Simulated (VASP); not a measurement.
Input:

```
Si
1.0
    0.00000     2.58703     2.58703
    2.58703     0.00000     2.58703
    2.58703     2.58703     0.00000
Si
2
Cartesian
  0.00000   0.00000   0.00000
  1.29352   1.29352   1.29352
```

Level of theory: r2SCAN meta-GGA, VASP's PBE PAW potentials (set 64) (plane waves; VASP). Numerical set-up: 500 eV cut-off, 9×9×9 Γ-centred mesh, Gaussian smearing of 0.050 eV, potentials Si.

Energy and stress use the plane-wave basis of the starting cell.

Task: The ions, cell shape and volume at an external pressure of 30.0 GPa are relaxed. Give the cell that the relaxation ends in.

Result: 
```
Si
1.0
    0.00000     2.54201     2.54201
    2.54201     0.00000     2.54201
    2.54201     2.54201     0.00000
Si
2
Direct
  0.00000   0.00000   0.00000
  0.25000   0.25000   0.25000
```
Space group Fd-3m (227), at a tolerance of 0.03 Å.

Task: How do energy and volume change from the first to the last step?

Result: The energy (σ→0) changes by +137.3 meV/atom and the volume by -5.1 %, in 4 ionic steps.

```json
[
 {"step": "1", "E(σ→0) (eV)": "-17.2413", "max force (eV/Å)": "0.000", "pressure (GPa)": "19.97", "volume (Å³)": "34.63"},
 {"step": "2", "E(σ→0) (eV)": "-16.0740", "max force (eV/Å)": "0.000", "pressure (GPa)": "56.77", "volume (Å³)": "29.47"},
 {"step": "3", "E(σ→0) (eV)": "-16.9769", "max force (eV/Å)": "0.000", "pressure (GPa)": "29.63", "volume (Å³)": "32.91"},
 {"step": "4", "E(σ→0) (eV)": "-16.9668", "max force (eV/Å)": "0.000", "pressure (GPa)": "29.98", "volume (Å³)": "32.85"}
]
```

The compound is Si in the diamond structure. This run relaxes it under an external pressure of 30 GPa, where this structure is no longer the stable one: real silicon turns into denser, metallic phases at lower pressures. Symmetry was kept, so distortions that lower it aren't found.
